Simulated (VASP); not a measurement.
Method: r2SCAN meta-GGA, VASP's PBE PAW potentials (set 64) (plane waves; VASP).

VASP input:

### KPOINTS
```
Automatic mesh
0
Gamma
5 5 5
0 0 0
```

INCAR:
```
! general
SYSTEM =SiS2
PREC   =Accurate
ENCUT  =400
LREAL  =.False.
LASPH  =.True.

! electronic loop
EDIFF  =1E-6
NELM   =100
ALGO   =Normal
LMIXTAU=.True.

! smearing
ISMEAR =0
SIGMA  =0.05

! functional
METAGGA=R2SCAN

! ions
IBRION =2
NSW    =60
ISIF   =3
EDIFFG =-0.02

! output
LWAVE  =.False.
LCHARG =.False.
```

**POSCAR**
```
SiS2
1
   -2.7749205880     2.7749205880     4.2685027171
    2.7749205880    -2.7749205880     4.2685027171
    2.7749205880     2.7749205880    -4.2685027171
Si S
2 4
Direct
  0.7500000000   0.2500000000   0.5000000000
  0.0000000000   0.0000000000   0.0000000000
  0.0970107797   0.1250000000   0.4720107797
  0.8750000000   0.3470107797   0.9720107797
  0.6529892203   0.6250000000   0.5279892203
  0.3750000000   0.9029892203   0.0279892203
```

POTCAR, in this order: Si S (PBE.64 set). Program: vasp_std.

The run wrote:

### OSZICAR
```
       N       E                     dE             d eps       ncg     rms          rms(c)
DAV:   1     0.116773388100E+03    0.11677E+03   -0.11936E+04   720   0.111E+03
DAV:   2    -0.495596422210E+02   -0.16633E+03   -0.15962E+03  1004   0.207E+02
DAV:   3    -0.607324777006E+02   -0.11173E+02   -0.11097E+02   872   0.614E+01
DAV:   4    -0.609836067642E+02   -0.25113E+00   -0.24991E+00   928   0.103E+01
DAV:   5    -0.609898406263E+02   -0.62339E-02   -0.62312E-02   836   0.161E+00    0.176E+01
DAV:   6    -0.548205344758E+02    0.61693E+01   -0.21925E+00   840   0.950E+00    0.142E+01
DAV:   7    -0.522560189384E+02    0.25645E+01   -0.97535E-01   792   0.756E+00    0.125E+00
DAV:   8    -0.541200933890E+02   -0.18641E+01   -0.13717E+00   720   0.881E+00    0.142E+00
DAV:   9    -0.534774374741E+02    0.64266E+00   -0.24521E-01   732   0.465E+00    0.997E-01
DAV:  10    -0.540528313979E+02   -0.57539E+00   -0.17994E-01   732   0.363E+00    0.225E-01
DAV:  11    -0.540449152451E+02    0.79162E-02   -0.85712E-03   864   0.856E-01    0.152E-01
DAV:  12    -0.540454925497E+02   -0.57730E-03   -0.52632E-03   792   0.702E-01    0.107E-01
DAV:  13    -0.540444034982E+02    0.10891E-02   -0.25031E-03   764   0.446E-01    0.377E-02
DAV:  14    -0.540444134312E+02   -0.99330E-05   -0.16649E-03   752   0.374E-01    0.470E-02
DAV:  15    -0.540447215915E+02   -0.30816E-03   -0.12843E-04   844   0.109E-01    0.424E-02
DAV:  16    -0.540450874714E+02   -0.36588E-03   -0.12473E-04   772   0.105E-01    0.192E-02
DAV:  17    -0.540451229526E+02   -0.35481E-04   -0.48445E-05   796   0.636E-02    0.395E-03
DAV:  18    -0.540451326478E+02   -0.96952E-05   -0.47849E-06   828   0.212E-02    0.209E-03
DAV:  19    -0.540451342001E+02   -0.15523E-05   -0.64140E-07   480   0.772E-03    0.134E-03
DAV:  20    -0.540451345626E+02   -0.36253E-06   -0.26891E-07   424   0.513E-03
   1 F= -.54045135E+02 E0= -.54045135E+02  d E =-.540451E+02
       N       E                     dE             d eps       ncg     rms          rms(c)
DAV:   1    -0.540480508449E+02   -0.29166E-02   -0.40801E-01   780   0.369E+00    0.617E-01
DAV:   2    -0.540502348805E+02   -0.21840E-02   -0.25850E-02   868   0.102E+00    0.217E-01
DAV:   3    -0.540501987753E+02    0.36105E-04   -0.85843E-04   908   0.234E-01    0.144E-01
DAV:   4    -0.540501763627E+02    0.22413E-04   -0.74389E-04   844   0.181E-01    0.359E-02
DAV:   5    -0.540501776402E+02   -0.12775E-05   -0.99409E-05   800   0.892E-02    0.166E-02
DAV:   6    -0.540501937589E+02   -0.16119E-04   -0.65366E-05   796   0.650E-02    0.174E-02
DAV:   7    -0.540501993099E+02   -0.55510E-05   -0.20175E-05   792   0.407E-02    0.611E-03
DAV:   8    -0.540502022081E+02   -0.28982E-05   -0.35919E-06   692   0.170E-02    0.136E-03
DAV:   9    -0.540502018275E+02    0.38058E-06   -0.59789E-07   436   0.752E-03
   2 F= -.54050202E+02 E0= -.54050202E+02  d E =-.506726E-02
       N       E                     dE             d eps       ncg     rms          rms(c)
DAV:   1    -0.540502318104E+02   -0.29602E-04   -0.67098E-03   780   0.474E-01    0.748E-02
DAV:   2    -0.540502680906E+02   -0.36280E-04   -0.42739E-04   868   0.131E-01    0.291E-02
DAV:   3    -0.540502670898E+02    0.10008E-05   -0.14315E-05   900   0.302E-02    0.195E-02
DAV:   4    -0.540502672010E+02   -0.11117E-06   -0.12118E-05   844   0.230E-02    0.470E-03
DAV:   5    -0.540502670066E+02    0.19434E-06   -0.14795E-06   456   0.111E-02
   3 F= -.54050267E+02 E0= -.54050267E+02  d E =-.513244E-02
       N       E                     dE             d eps       ncg     rms          rms(c)
DAV:   1    -0.540565724898E+02   -0.63053E-02   -0.24192E-01   748   0.271E+00    0.377E-01
DAV:   2    -0.540549321265E+02    0.16404E-02   -0.13055E-02   852   0.716E-01    0.247E-01
DAV:   3    -0.540543062567E+02    0.62587E-03   -0.13444E-03   796   0.235E-01    0.973E-02
DAV:   4    -0.540542349919E+02    0.71265E-04   -0.42244E-04   832   0.128E-01    0.785E-02
DAV:   5    -0.540542252348E+02    0.97571E-05   -0.15078E-04   776   0.125E-01    0.187E-02
DAV:   6    -0.540542077320E+02    0.17503E-04   -0.21410E-04   744   0.137E-01    0.134E-02
DAV:   7    -0.540542029928E+02    0.47392E-05   -0.27853E-05   784   0.454E-02    0.991E-03
DAV:   8    -0.540542003324E+02    0.26603E-05   -0.31929E-06   688   0.195E-02    0.218E-03
DAV:   9    -0.540542017516E+02   -0.14191E-05   -0.13033E-06   468   0.117E-02    0.600E-04
DAV:  10    -0.540542019002E+02   -0.14864E-06   -0.20893E-07   412   0.412E-03
   4 F= -.54054202E+02 E0= -.54054202E+02  d E =-.393489E-02
       N       E                     dE             d eps       ncg     rms          rms(c)
DAV:   1    -0.540680954444E+02   -0.13894E-01   -0.11581E+00   748   0.591E+00    0.814E-01
DAV:   2    -0.540605597062E+02    0.75357E-02   -0.62529E-02   848   0.157E+00    0.541E-01
DAV:   3    -0.540575162621E+02    0.30434E-02   -0.63771E-03   800   0.508E-01    0.219E-01
DAV:   4    -0.540572132070E+02    0.30306E-03   -0.21228E-03   816   0.289E-01    0.166E-01
DAV:   5    -0.540570001452E+02    0.21306E-03   -0.80839E-04   780   0.290E-01    0.421E-02
DAV:   6    -0.540570993415E+02   -0.99196E-04   -0.11553E-03   744   0.317E-01    0.304E-02
DAV:   7    -0.540570817201E+02    0.17621E-04   -0.13248E-04   792   0.992E-02    0.228E-02
DAV:   8    -0.540570674605E+02    0.14260E-04   -0.14748E-05   840   0.413E-02    0.604E-03
DAV:   9    -0.540570745133E+02   -0.70528E-05   -0.73029E-06   784   0.284E-02    0.201E-03
DAV:  10    -0.540570755971E+02   -0.10839E-05   -0.90107E-07   464   0.928E-03    0.188E-03
DAV:  11    -0.540570756003E+02   -0.31482E-08   -0.10239E-07   432   0.277E-03
   5 F= -.54057076E+02 E0= -.54057076E+02  d E =-.680859E-02
```

### OUTCAR
```
------------------------ aborting loop because EDIFF is reached ----------------------------------------
  FORCE on cell =-STRESS in cart. coord.  units (eV):
  Direction    XX          YY          ZZ          XY          YZ          ZX
  --------------------------------------------------------------------------------------
  Total       -0.0577435     -0.0577435     -0.0895981      0.0000000      0.0000000      0.0000000
  in kB       -0.6909529     -0.6909529     -1.0721224      0.0000000      0.0000000      0.0000000
  external PRESSURE =      -0.8180094 kB  Pullay stress =       0.0000000 kB
  volume of cell :      133.90
      direct lattice vectors                 reciprocal lattice vectors
    -2.771887024  2.771887024  4.356661815     0.000000000  0.180382532  0.114766769
     2.771887024 -2.771887024  4.356661815     0.180382532  0.000000000  0.114766769
     2.771887024  2.771887024 -4.356661815     0.180382532  0.180382532  0.000000000
 POSITION                                       TOTAL-FORCE (eV/Angst)
 -----------------------------------------------------------------------------------
     -0.00000      2.77189      2.17833        -0.000000      0.000000      0.000000
     -0.00000      0.00000      0.00000        -0.000000      0.000000     -0.000000
      1.38594      1.20732     -1.08917        -0.000000     -0.004877     -0.000000
      1.20732      4.15783      1.08917        -0.004877      0.000000     -0.000000
      1.38594      1.56456      3.26750        -0.000000      0.004877      0.000000
      1.56456     -1.38594      5.44583         0.004877      0.000000      0.000000
 -----------------------------------------------------------------------------------
    total drift:                               -0.000001     -0.000001     -0.000002
  FREE ENERGIE OF THE ION-ELECTRON SYSTEM (eV)
  ---------------------------------------------------
  free  energy   TOTEN  =       -54.0570756003 eV

  energy  without entropy=      -54.0570756003  energy(sigma->0) =      -54.05707560

 reached required accuracy - stopping structural energy minimisation
```
(Selected blocks of OUTCAR.)

File CONTCAR:
```
SiS2
   1.00000000000000
    -2.7718870238288078    2.7718870238288078    4.3566618152309822
     2.7718870238288078   -2.7718870238288078    4.3566618152309822
     2.7718870238288078    2.7718870238288078   -4.3566618152309822
  Si              S
     2     4
Direct
     0.7500000000000000    0.2500000000000000    0.5000000000000000
     0.0000000000000000    0.0000000000000000    0.0000000000000000
     0.0927800568360752    0.1250000000000000    0.4677800568360752
     0.8750000000000000    0.3427800568360752    0.9677800568360752
     0.6572199431639248    0.6250000000000000    0.5322199431639248
     0.3750000000000000    0.9072199431639248    0.0322199431639248
```

The structure comes from a computed database's SiS2 entry (I-42d); how it stands against other phases isn't given here. This run relaxes it. Symmetry was kept, so distortions that lower it aren't found. The start is the result of an earlier pass.
